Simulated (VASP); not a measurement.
# The (0 0 1) face of ZrSeS in VASP, part 3 of 5

How does the (0 0 1) face of ZrSeS behave as a surface? The start is a computed cell from the Materials Project.

VASP 6.6.1, plane waves and PAW; the level of theory is named at each step.

So far. Step 2 (The bulk reference): Energy at zero smearing: -21.65406 eV. Step 3 (Relaxing the slab): The run ended after 9 ionic steps, 0.002 eV below its first step, once the forces on the free atoms met EDIFFG = -0.03.

## 4. Potential and states of the slab

Level of this step: PBEsol; plane waves and PAW (Se, Zr_sv, S) (VASP).

A static run writes the electrostatic potential without exchange and correlation (LVHAR), which is flat in the vacuum and gives the level to count from. The dipole correction cancels the field that unlike faces would set up across the vacuum.

File INCAR:

```
SYSTEM = ZrSeS
PREC = Normal
ENCUT = 300
EDIFF = 1E-06
NELM = 120
ISMEAR = 0
SIGMA = 0.05
LREAL = .FALSE.
ALGO = Fast
GGA = PS
NBANDS = 40
LORBIT = 11
LWAVE = .TRUE.
LCHARG = .TRUE.
IDIPOL = 3
LDIPOL = .TRUE.
DIPOL = 0.5 0.5 0.502
LVHAR = .TRUE.
LVACPOTAV = .TRUE.
LELF = .TRUE.
NEDOS = 1500
```

File POSCAR:

```
ZrSeS
1.0
    3.7500238339      0.0000000000      0.0000000000
   -1.8750119170      3.2476159049      0.0000000000
    0.0000000000      0.0000000000     24.2321087880
Se Zr S
2 2 2
Direct
    0.3333333300      0.6666666600      0.3095067000
    0.3333333300      0.6666666600      0.5671261441
    0.6666666700      0.3333333400      0.3761800600
    0.6666666700      0.3333333400      0.6336267255
    0.0000000000      0.0000000000      0.4331974600
    0.0000000000      0.0000000000      0.6897808376
```

File KPOINTS:

```
Automatic mesh
0
Gamma
9 9 1
0 0 0
```

File KPOINTS_OPT:

```
Line mode
14
Line-mode
Reciprocal
  0.00000000   0.00000000   0.00000000 GAMMA
  0.50000000   0.00000000   0.00000000 M

  0.50000000   0.00000000   0.00000000 M
  0.33333333   0.33333333   0.00000000 K

  0.33333333   0.33333333   0.00000000 K
  0.00000000   0.00000000   0.00000000 GAMMA
```

Potentials, in the order of the species: Se, Zr_sv and S (PBE family, release 64).

Run with:

```console
$ mpirun -np 2 vasp_std
```

The log of the run:

```text
[banner, memory and clock lines left out]
running    2 mpi-ranks, on    1 nodes
 distrk:  each k-point on    2 cores,    1 groups
 distr:  one band on    1 cores,    2 groups

 POSCAR found type information on POSCAR SeZrS
 POSCAR found :  3 types and       6 ions
 [... a notice as in an earlier step ...]

 LDA part: xc-table for (Slater+PW92), standard interpolation
 POSCAR, INCAR and KPOINTS ok, starting setup
 FFT: planning ... GRIDC
 FFT: planning ... GRID_SOFT
 FFT: planning ... GRID
 WAVECAR not read
 entering main loop
       N       E                     dE             d eps       ncg     rms          rms(c)
DAV:   1     0.256967058505E+03    0.25697E+03   -0.16951E+04  1136   0.668E+02
DAV:   2    -0.174475383275E+02   -0.27441E+03   -0.26304E+03  1232   0.204E+02
DAV:   3    -0.450047373883E+02   -0.27557E+02   -0.27248E+02  1456   0.517E+01
DAV:   4    -0.470170629376E+02   -0.20123E+01   -0.19989E+01  1536   0.123E+01
DAV:   5    -0.470563560080E+02   -0.39293E-01   -0.39290E-01  1352   0.160E+00    0.207E+01
RMM:   6    -0.434056836692E+02    0.36507E+01   -0.58256E+00  1119   0.836E+00    0.951E+00
RMM:   7    -0.432718778826E+02    0.13381E+00   -0.17938E+00  1294   0.398E+00    0.336E+00
RMM:   8    -0.432679082972E+02    0.39696E-02   -0.34216E-01  1434   0.218E+00    0.699E-01
RMM:   9    -0.432628809363E+02    0.50274E-02   -0.94410E-02  1543   0.999E-01    0.498E-01
RMM:  10    -0.432632306567E+02   -0.34972E-03   -0.29253E-02  1540   0.583E-01    0.291E-01
RMM:  11    -0.432641846919E+02   -0.95404E-03   -0.10635E-02  1589   0.374E-01    0.182E-01
RMM:  12    -0.432644569295E+02   -0.27224E-03   -0.50195E-03  1573   0.215E-01    0.739E-02
RMM:  13    -0.432645652116E+02   -0.10828E-03   -0.17621E-03  1647   0.143E-01    0.350E-02
RMM:  14    -0.432647519207E+02   -0.18671E-03   -0.86322E-04  1712   0.837E-02    0.392E-02
RMM:  15    -0.432648552303E+02   -0.10331E-03   -0.33741E-04  1709   0.574E-02    0.971E-03
WARNING in EDDRMM: call to ZHEGV failed, returncode =   8  4     11
RMM:  16    -0.432648948261E+02   -0.39596E-04   -0.16510E-04  1762   0.343E-02    0.517E-03
RMM:  17    -0.432649468967E+02   -0.52071E-04   -0.70550E-05  1659   0.235E-02    0.535E-03
RMM:  18    -0.432649765643E+02   -0.29668E-04   -0.37004E-05  1607   0.167E-02    0.310E-03
WARNING in EDDRMM: call to ZHEGV failed, returncode =   6  3      7
RMM:  19    -0.432650107348E+02   -0.34171E-04   -0.17056E-05  1449   0.112E-02    0.250E-03
RMM:  20    -0.432650473645E+02   -0.36630E-04   -0.86811E-06  1383   0.849E-03    0.220E-03
RMM:  21    -0.432650573338E+02   -0.99693E-05   -0.44870E-06  1151   0.602E-03    0.249E-03
WARNING in EDDRMM: call to ZHEGV failed, returncode =   8  4     10
RMM:  22    -0.432650639400E+02   -0.66062E-05   -0.25616E-06  1081   0.476E-03    0.136E-03
RMM:  23    -0.432650645370E+02   -0.59702E-06   -0.11847E-06   891   0.348E-03
|                                                                             |
|           W    W    AA    RRRRR   N    N  II  N    N   GGGG   !!!           |
|           W    W   A  A   R    R  NN   N  II  NN   N  G    G  !!!           |
|           W    W  A    A  R    R  N N  N  II  N N  N  G       !!!           |
|           W WW W  AAAAAA  RRRRR   N  N N  II  N  N N  G  GGG   !            |
|           WW  WW  A    A  R   R   N   NN  II  N   NN  G    G                |
|           W    W  A    A  R    R  N    N  II  N    N   GGGG   !!!           |
|                                                                             |
|     Did not find any points to average over, which means that no vacuum     |
|     field-free region was found. Please increase the size of  your cell     |
|     in the dimension of the dipole correction to obtain accurate            |
|     workfunction values.                                                    |
|                                                                             |

   1 F= -.43265065E+02 E0= -.43265065E+02  d E =-.161688E-11
 Start KPOINTS_OPT (optional k-point list driver)
k-point batch [1-12\42]
       N       E                     dE             ncg
DAV:   1    -0.476749199951E+04   -0.97114E+04     1168
DAV:   2    -0.817748763491E+04   -0.34100E+04     1232
DAV:   3    -0.852128528377E+04   -0.34380E+03     1408
DAV:   4    -0.854867373729E+04   -0.27388E+02     1512
DAV:   5    -0.854921859042E+04   -0.54485E+00     1312
DAV:   6    -0.854922575115E+04   -0.71607E-02     1384
DAV:   7    -0.854922595856E+04   -0.20741E-03     1416
DAV:   8    -0.854922596326E+04   -0.47017E-05     1224
DAV:   9    -0.854922596337E+04   -0.11567E-06      848
[...]
k-point batch [37-42\42]
       N       E                     dE             ncg
DAV:   1     0.292613578667E+04   -0.31622E+04      568
DAV:   2     0.121719301693E+04   -0.17089E+04      592
DAV:   3     0.103854105391E+04   -0.17865E+03      720
DAV:   4     0.102451723756E+04   -0.14024E+02      728
DAV:   5     0.102416630827E+04   -0.35093E+00      680
DAV:   6     0.102416211167E+04   -0.41966E-02      640
DAV:   7     0.102416200596E+04   -0.10571E-03      752
DAV:   8     0.102416200328E+04   -0.26786E-05      616
DAV:   9     0.102416200323E+04   -0.51317E-07      504
 writing wavefunctions
```

Run time: 31 s. Hardware: 2 MPI ranks of Intel Xeon 6975P-C (Granite Rapids), shared host; peak memory 0.36 GiB.

OUTCAR, selected parts (step 4):

```text
The static configuration has the point symmetry C_3v.

 Found     12 irreducible k-points:

   k-points           NKPTS =     12   k-points in BZ     NKDIM =     12   number of bands    NBANDS=     40

   NELECT =      48.0000    total number of electrons

 dipolmoment           0.000000      0.000000     -0.009038 electrons x Angstroem

 E-fermi :  -0.6018

 k-point     1 :       0.0000    0.0000    0.0000
  band No.  band energies     occupation
    ...
     20      -1.4769      2.00000
     21      -0.9038      2.00000
     22      -0.9038      2.00000
     23      -0.8247      2.00000
     24      -0.8247      2.00000
     25       0.3431      0.00000
     26       0.3432      0.00000
     27       0.4124      0.00000
     28       0.4125      0.00000
     29       1.1953      0.00000
    ...

 k-point     2 :       0.1111    0.0000    0.0000
  band No.  band energies     occupation
    ...
     20      -1.7345      2.00000
     21      -1.6600      2.00000
     22      -1.2819      2.00000
     23      -1.2775      2.00000
     24      -1.1888      2.00000
     25       0.4328      0.00000
     26       0.4953      0.00000
     27       0.7776      0.00000
     28       0.8407      0.00000
     29       1.3937      0.00000
    ...

  Total       -2.7004687     -2.7004687     -0.9094451      0.0000000      0.0000000     -0.0000000
  in kB      -14.6608732    -14.6608732     -4.9373868      0.0000000      0.0000000     -0.0000000
  external PRESSURE =     -11.4197110 kB  Pullay stress =       0.0000000 kB

 POSITION                                       TOTAL-FORCE (eV/Angst)
 -----------------------------------------------------------------------------------
     -0.00000      2.16508      7.50000         0.000000      0.000000      0.094937
     -0.00000      2.16508     13.74266         0.000000      0.000000     -0.014449
      1.87501      1.08254      9.11564         0.000000     -0.000000      0.085808
      1.87501      1.08254     15.35411        -0.000000     -0.000000     -0.014365
      0.00000      0.00000     10.49729         0.000000      0.000000     -0.142454
      0.00000      0.00000     16.71484         0.000000     -0.000000     -0.009476
 -----------------------------------------------------------------------------------
    total drift:                                0.000011     -0.000033      0.001370

  FREE ENERGIE OF THE ION-ELECTRON SYSTEM (eV)
  ---------------------------------------------------
  free  energy   TOTEN  =       -43.2650645370 eV

  energy  without entropy=      -43.2650645370  energy(sigma->0) =      -43.26506454

 vacuum level on the upper side and lower side of the slab         4.990         5.124

 total charge
# of ion       s       p       d       tot
------------------------------------------
    1        1.464   2.383   0.026   3.873
    2        1.465   2.380   0.027   3.872
    3        2.168   6.006   1.448   9.623
    4        2.169   6.007   1.456   9.632
    5        1.337   2.394   0.000   3.731
    6        1.336   2.406   0.000   3.741
--------------------------------------------------
tot          9.939  21.574   2.958  34.472

[... 6 parts as in an earlier step ...]

[... 6 further parts left out ...]
```

Numbers from this step:

| Item | Value |
| --- | --- |
| electronic cycles | 23 |
| Fermi energy | -0.6018 eV |
| least gap on mesh and path | 0.6840 eV |
| least direct gap on mesh and path | 1.168 eV |
| dipole moment | 0, 0, -0.009038 e·Å |
| vacuum levels | 4.99, 5.124 eV |
| ionisation potentials of the upper and lower face | 5.815, 5.949 eV |
| electron affinities of the upper and lower face | 5.131, 5.265 eV |

Electronic bands along the path, in eV, zero at the valence-band top; v1 is the highest filled band, c1 the lowest empty one:

```
          point     v4     v3     v2     v1    c1    c2    c3    c4
              Γ  -0.08  -0.08   0.00   0.00  1.17  1.17  1.24  1.24
0.54 of the way  -1.04  -0.94  -0.90  -0.64  0.97  1.04  2.38  2.45
              M  -1.64  -1.22  -1.13  -1.01  0.68  0.77  2.73  2.80
0.54 of the way  -2.10  -1.93  -1.58  -1.43  1.39  1.52  2.61  2.69
              K  -2.01  -2.00  -1.92  -1.79  1.83  1.92  2.40  2.53
0.54 of the way  -1.48  -1.42  -0.76  -0.60  1.50  1.58  1.89  2.01
              Γ  -0.08  -0.08   0.00   0.00  1.17  1.17  1.24  1.24
```

Of the projections kept (Se, Zr, S), the largest for each band there; the rest of the weight can lie on other orbitals:

```
point       v4       v3       v2       v1       c1       c2       c3       c4
    Γ  Se 0.64  Se 0.64  Se 0.64  Se 0.64  Zr 0.97  Zr 0.97  Zr 0.97  Zr 0.97
    M  Se 0.63  Se 0.59  Se 0.67  Se 0.65  Zr 0.81  Zr 0.78  Zr 1.00  Zr 1.00
    K  Se 0.55  Se 0.69  Se 0.66  Se 0.52  Zr 0.96  Zr 0.96  Zr 0.82  Zr 0.80
    Γ  Se 0.64  Se 0.64  Se 0.64  Se 0.64  Zr 0.97  Zr 0.97  Zr 0.97  Zr 0.97
```

The density of states has structure finer than the step of the table below, so its rows give means over 1 eV, whole bins alone (the curve runs from -12.0 to 8.66 eV). Peaks (eV: height): total -11.7: 16.9, -2.8: 16.2, 3.0: 13.8, 7.5: 12.9; Se s -11.7: 7.50; Se p -2.2: 2.23, -1.5: 3.81, -1.1: 2.96, -0.8: 2.57; Zr d 2.6: 6.72, 3.0: 9.76, 4.4: 6.04, 5.2: 4.65; S s -11.9: 5.82.

Density of states against energy, zero at the valence-band top; means over each step; values in states/eV/cell:

```
energy (eV)   total     Se s    Se p     Zr d      S s     S p
        -11   0.112   0.0542  2.3e-4   5.0e-4   0.0245  8.6e-5
        -10       0        0       0        0        0       0
         -9       0        0       0        0        0       0
         -8       0        0       0        0        0       0
         -7       0        0       0        0        0       0
         -6       0        0       0        0        0       0
         -5  0.0899   3.1e-4  0.0106  0.00769   2.7e-4  0.0168
         -4    4.18   0.0292   0.434    0.425   0.0235   0.914
         -3    8.44   0.0316    1.05     1.30   0.0343    2.05
         -2    5.27   0.0291    1.30    0.620   0.0276   0.846
         -1    5.24   0.0250    1.68    0.373  0.00989   0.802
          0   0.778  0.00152   0.268   0.0424   3.8e-4   0.148
          1    2.81   0.0100   0.125     1.44  0.00825   0.155
          2    3.80  0.00456   0.261     2.11  0.00262   0.202
          3    5.39  0.00539   0.242     3.67  0.00290   0.182
          4    3.32   0.0494   0.149     1.62   0.0641   0.196
          5    4.72   0.0750   0.374     2.30   0.0658   0.307
          6    2.41   0.0377  0.0646    0.237   0.0645  0.0743
          7    5.16   0.0707   0.161    0.229   0.0918   0.175
          8    4.02   0.0532   0.139    0.167   0.0352   0.130
```

The planar average of the electrostatic potential oscillates, so the rows of the table below give means over windows of 1 Å about each position, cut where the curve ends. Its maxima inside the range that stand out by 2 % of the span (Å: eV): 8.2: -5.22, 9.9: -7.85, 12.1: 5.24, 14.5: -5.32, 16.2: -8.28. Its minima: 7.7: -6.98, 9.1: -13.2, 10.4: -9.95, 14.0: -7.07, 15.4: -13.3, 16.6: -10.1.

Zero at the Fermi level. The planar average of the electrostatic potential by height; means over each step:

```
height (Å)  planar average of the electrostatic potential (eV)
         0                                                5.70
         1                                                5.73
         2                                                5.73
         3                                                5.73
         4                                                5.72
         5                                                5.70
         6                                                5.08
         7                                               -2.27
         8                                               -6.27
         9                                               -11.6
        10                                               -9.01
        11                                               -2.58
        12                                                4.95
        13                                               0.202
        14                                               -6.35
        15                                               -10.2
        16                                               -9.83
        17                                               -5.59
        18                                                4.62
        19                                                5.55
        20                                                5.59
        21                                                5.59
        22                                                5.59
        23                                                5.59
        24                                                5.60
```

Density of states in the PAW spheres, an atom over height of the layer and energy from the Fermi level.

Values in states/eV, 22 rows by 6 columns, each cell a mean:
```
0.02 0.16 0.02 0.02 0.20 0.03
0.02 0.00 0.01 0.00 0.00 0.00
0.15 0.04 0.07 0.10 0.01 0.05
0.45 0.07 0.28 0.46 0.08 0.26
1.07 0.29 0.54 1.06 0.29 0.50
1.04 0.32 0.43 1.00 0.29 0.42
0.57 0.21 0.24 0.65 0.22 0.32
0.65 0.43 0.53 0.67 0.39 0.37
0.62 0.86 1.18 0.60 0.73 1.04
0.45 0.66 0.81 0.38 0.78 1.08
0.65 0.58 0.81 0.59 0.58 0.86
0.28 0.39 0.60 0.33 0.39 0.56
0.20 0.30 0.49 0.30 0.37 0.53
0.08 0.10 0.14 0.12 0.14 0.18
0.00 0.00 0.00 0.00 0.00 0.00
0.00 0.00 0.00 0.00 0.00 0.00
0.00 0.00 0.00 0.00 0.00 0.00
0.00 0.00 0.00 0.00 0.00 0.00
0.00 0.00 0.00 0.00 0.00 0.00
0.00 0.00 0.00 0.00 0.00 0.00
0.00 0.00 0.00 0.00 0.00 0.00
0.00 0.00 0.00 0.00 0.00 0.00
```
Columns: height of the layer (Å) from 7.5 to 16.7 (not evenly spaced); rows upwards: energy from the Fermi level (eV) from -7.9 to 0.5.

Force by atom:

```
atom  x (eV/Å)  y (eV/Å)  z (eV/Å)   size
 Se1     0.000     0.000     0.095  0.095
 Se2     0.000     0.000    -0.014  0.014
 Zr3     0.000     0.000     0.086  0.086
 Zr4     0.000     0.000    -0.014  0.014
  S5     0.000     0.000    -0.142  0.142
  S6     0.000     0.000    -0.009  0.009
```

Valence density in the ca plane at fractional y = 0.000, with atoms of S within 0.2 Å of it. It is the smooth field of the valence electrons, not physical close to the nuclei.

Ten even steps from '0' (0.0 e/Å³) to '9' (1.1 e/Å³), each cell a mean:
```
00000000000000000000149859720000000001389588
00000000000000000001136997410000000001258985
00000000000000111111123443100000111111234432
00000000000000123322221111000001233222211110
00000000000001234333321100000001344333211000
00000000000001233332221110000001233322211100
00000000000000122221122222100001122211222221
00000000000000011111124675210000011111246763
00000000000000000000138999620000000001379997
00000000000000000000149517820000000001387169
```
Columns run along c (16.0 Å, from fractional 0.07 to 0.73 of the cell), rows up along a (3.8 Å). Atoms in or near the plane, at fractional coordinates: S at (0.43, 0.00), S at (0.69, 0.00).

ELF in the ca plane at fractional y = 0.000, with atoms of S within 0.2 Å of it. It is the smooth field of the valence electrons, not physical close to the nuclei.

Values, 6 rows by 16 columns, each cell a mean:
```
0.00 0.00 0.00 0.00 0.01 0.01 0.04 0.12 0.16 0.70 0.73 0.73 0.05 0.10 0.13 0.57
0.00 0.00 0.00 0.00 0.05 0.07 0.36 0.56 0.22 0.39 0.76 0.41 0.16 0.54 0.32 0.25
0.00 0.00 0.00 0.00 0.03 0.17 0.66 0.80 0.31 0.11 0.20 0.06 0.38 0.80 0.46 0.12
0.00 0.00 0.00 0.00 0.08 0.15 0.58 0.75 0.28 0.16 0.42 0.15 0.32 0.76 0.43 0.12
0.00 0.00 0.00 0.00 0.01 0.03 0.20 0.37 0.18 0.55 0.83 0.56 0.09 0.35 0.24 0.39
0.00 0.00 0.00 0.00 0.01 0.00 0.02 0.06 0.16 0.71 0.59 0.78 0.06 0.04 0.10 0.61
```
Columns run along c (16.0 Å, from fractional 0.01 to 0.67 of the cell), rows up along a (3.8 Å). Atoms in or near the plane, at fractional coordinates: S at (0.43, 0.00).

Electrostatic potential energy in the ca plane at fractional y = 0.000, with atoms of S within 0.2 Å of it. With pseudopotentials it is smooth inside the atoms' cores, unlike the true potential.

Values in eV, 6 rows by 16 columns, each cell a mean:
```
  5   5   5   5   5   5   5   4   2 -11 -28  -1   5   4   2  -6
  5   5   5   5   5   5   4   1  -1  -3  -4   4   4   2  -1  -3
  5   5   5   5   5   5   2  -2  -6  -5   2   5   3  -2  -5  -7
  5   5   5   5   5   5   3  -1  -5  -4   2   4   3  -1  -4  -5
  5   5   5   5   5   5   4   2   0  -4 -12   3   4   3   1  -3
  5   5   5   5   5   5   5   4   3 -14 -29  -3   5   4   3  -8
```
Columns run along c (16.0 Å, from fractional 0.01 to 0.67 of the cell; values clipped at the 3rd and 97th percentile), rows up along a (3.8 Å). Atoms in or near the plane, at fractional coordinates: S at (0.43, 0.00).

The density of states holds every band computed, so its fall toward the upper end of the range is no gap.

The map of layer states is cut here 0.5 eV above the Fermi level, so it leaves out the states above that.

The vacuum level lies 5.81 eV above the highest filled level at the upper face; the two faces differ by 0.13 eV, the step that the slab's dipole of -0.009 e·Å makes.

The program found no field-free point at its default tolerance, but its printed level agrees with the flat part of the planar average.

[end of part 3 of 5]

[Lines on the potential files, build, host, timing and source positions are cut from VASP's logs without a mark.]

[Logs are printed without paths, hosts, clocks, repeated set-up lines and the standing remarks that a program may print on its own settings, such as how far it seeks lower states.]

[Hosts, paths, dates, database ids (printed as entryN), source tags and the programs' standing remarks are cut or masked in the printed files.]

[In band tables of VASP the shares of atoms and orbitals are scaled to a sum of 1 inside the atoms' spheres.]

[Runs that stopped without an error message from VASP are left out.]

[VASP counts the dipole in electrons times Å, so a positive number points the physical dipole along −c.]
